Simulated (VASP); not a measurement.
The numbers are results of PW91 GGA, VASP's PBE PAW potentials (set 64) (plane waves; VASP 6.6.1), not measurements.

VASP ran on this input.

File KPOINTS:
```
k-points along high-symmetry lines
15
Line-mode
Reciprocal
  0.000000   0.000000   0.000000 ! GAMMA
  0.500000   0.000000   0.500000 ! X

  0.500000   0.000000   0.500000 ! X
  0.625000   0.250000   0.625000 ! U

  0.375000   0.375000   0.750000 ! K
  0.000000   0.000000   0.000000 ! GAMMA

  0.000000   0.000000   0.000000 ! GAMMA
  0.500000   0.500000   0.500000 ! L

  0.500000   0.500000   0.500000 ! L
  0.500000   0.250000   0.750000 ! W

  0.500000   0.250000   0.750000 ! W
  0.500000   0.000000   0.500000 ! X
```

### POSCAR
```
Cu
1
    0.0000000000     1.8180331612     1.8180331612
    1.8180331612     0.0000000000     1.8180331612
    1.8180331612     1.8180331612     0.0000000000
Cu
1
Direct
  0.0000000000   0.0000000000   0.0000000000
```

### INCAR
```
ALGO = Normal
EDIFF = 1E-7
ENCUT = 520
GGA = 91
ICHARG = 11
ISMEAR = 0
LASPH = .TRUE.
LCHARG = .FALSE.
LMAXMIX = 4
LORBIT = 11
LREAL = .FALSE.
LWAVE = .FALSE.
NELM = 100
PREC = Accurate
SIGMA = 0.05
SYSTEM = Cu
```

POTCAR, in this order: Cu (PBE.64 set). Program: vasp_std. Read from the step before: CHGCAR.

Output

File OUTCAR:
```
 ion  position               nearest neighbor table
   1  0.000  0.000  0.000-
  LATTYP: Found a face centered cubic cell.
 ALAT       =     3.6360663224
 Subroutine PRICEL returns:
 Original cell was already a primitive cell.
 Subroutine GETGRP returns: Found 48 space group operations
The static configuration has the point symmetry O_h .
The dynamic configuration has the point symmetry O_h .
 Subroutine INISYM returns: Found 48 space group operations
   k-points           NKPTS =     90   k-points in BZ     NKDIM =     90   number of bands    NBANDS=      9
   number of dos      NEDOS =    301   number of ions     NIONS =      1
   total plane-waves  NPLWV =   8000
   dimension x,y,z NGX =    20 NGY =   20 NGZ =   20
   dimension x,y,z NGXF=    40 NGYF=   40 NGZF=   40
   ions per type =               1
   PREC   = accura    normal or accurate (medium, high low for compatibility)
   ISTART =      0    job   : 0-new  1-cont  2-samecut
   ICHARG =     11    charge: 1-file 2-atom 10-const
   ISPIN  =      1    spin polarized calculation?
   LNONCOLLINEAR =      F non collinear calculations
   LSORBIT =      F    spin-orbit coupling
   INIWAV =      1    electr: 0-lowe 1-rand  2-diag
   ENCUT  =  520.0 eV  38.22 Ry    6.18 a.u.   4.78  4.78  4.78*2*pi/ulx,y,z
   NELM   =    100;   NELMIN=  2; NELMDL= -5     # of ELM steps
   EDIFF  = 0.1E-06   stopping-criterion for ELM
   LREAL  =      F    real-space projection
   NLSPLINE    = F    spline interpolate recip. space projectors
   LMAXMIX     =    4 max onsite mixed and CHGCAR
   VOSKOWN=      0    Vosko Wilk Nusair interpolation
   EDIFFG = 0.1E-05   stopping-criterion for IOM
   NSW    =      0    number of steps for IOM
   NBLOCK =      1;   KBLOCK =      1    inner block; outer block
   IBRION =     -1    ionic relax: 0-MD 1-quasi-New 2-CG
   NFREE  =      0    steps in history (QN), initial steepest desc. (CG)
   ISIF   =      2    stress and relaxation
   ISYM   =      2    0-nonsym 1-usesym 2-fastsym
   TEIN   =    0.0    initial temperature
   TEBEG  =    0.0;   TEEND  =   0.0 temperature during run
   SMASS  =  -3.00    Nose mass-parameter (am)
...
```

**OSZICAR**
```
       N       E                     dE             d eps       ncg     rms          rms(c)
DAV:   1     0.365666582203E+02    0.36567E+02   -0.58641E+03  1684   0.209E+03
DAV:   2    -0.374535534334E+01   -0.40312E+02   -0.37278E+02  1663   0.195E+02
DAV:   3    -0.422590020827E+01   -0.48054E+00   -0.47916E+00  1944   0.297E+01
DAV:   4    -0.422955545076E+01   -0.36552E-02   -0.36549E-02  2032   0.227E+00
DAV:   5    -0.422959693609E+01   -0.41485E-04   -0.41484E-04  2067   0.191E-01
DAV:   6    -0.422959780458E+01   -0.86849E-06   -0.86790E-06  2026   0.272E-02
DAV:   7    -0.422959781915E+01   -0.14572E-07   -0.14290E-07  1922   0.273E-03
   1 F= -.42295978E+01 E0= -.42295389E+01  d E =-.117840E-03
```

OUTCAR:
```
 val. band max:        8.3278576922   @ k =   0.5000   0.4107   0.5893

 cond. band min:       8.4571410605   @ k =   0.4643   0.0000   0.4643



 k-point     1 :       0.0000    0.0000    0.0000
  band No.  band energies     occupation
      1      -1.8725      2.00000
      2       4.3194      2.00000
      3       4.3194      2.00000
      4       4.3194      2.00000
      5       5.1187      2.00000
      6       5.1187      2.00000
      7      29.8484      0.00000
      8      32.2751      0.00000
      9      32.2751      0.00000

 k-point     2 :       0.0357    0.0000    0.0357
  band No.  band energies     occupation
      1      -1.8112      2.00000
      2       4.3015      2.00000
      3       4.3338      2.00000
      4       4.3338      2.00000
      5       5.1025      2.00000
      6       5.1253      2.00000
      7      29.6169      0.00000
      8      31.5750      0.00000
      9      31.6049      0.00000

 k-point     3 :       0.0714    0.0000    0.0714
  band No.  band energies     occupation
      1      -1.6282      2.00000
      2       4.2489      2.00000
      3       4.3766      2.00000
      4       4.3766      2.00000
      5       5.0552      2.00000
      6       5.1447      2.00000
      7      29.0672      0.00000
      8      30.3190      0.00000
      9      30.3191      0.00000

 k-point     4 :       0.1071    0.0000    0.1071
  band No.  band energies     occupation
      1      -1.3265      2.00000
      2       4.1646      2.00000
      3       4.4471      2.00000
      4       4.4471      2.00000
      5       4.9810      2.00000
      6       5.1761      2.00000
      7      28.4098      0.00000
      8      28.9963      0.00000
      9      28.9963      0.00000

 k-point     5 :       0.1429    0.0000    0.1429
  band No.  band energies     occupation
      1      -0.9120      2.00000
      2       4.0534      2.00000
      3       4.5439      2.00000
      4       4.5439      2.00000
...
```

The density is held fixed in this step and the k-points lie only on lines, which don't sample the whole Brillouin zone. So the total energy and stress have no physical meaning, and the occupations follow a Fermi level set by the path, not by a full mesh. Cu is a metal: the "val. band max" and "cond. band min" in the log are only the highest filled and lowest empty levels among the k-points sampled on the path, not the edges of a band gap.

The compound is Cu in the fcc structure. It was relaxed first.
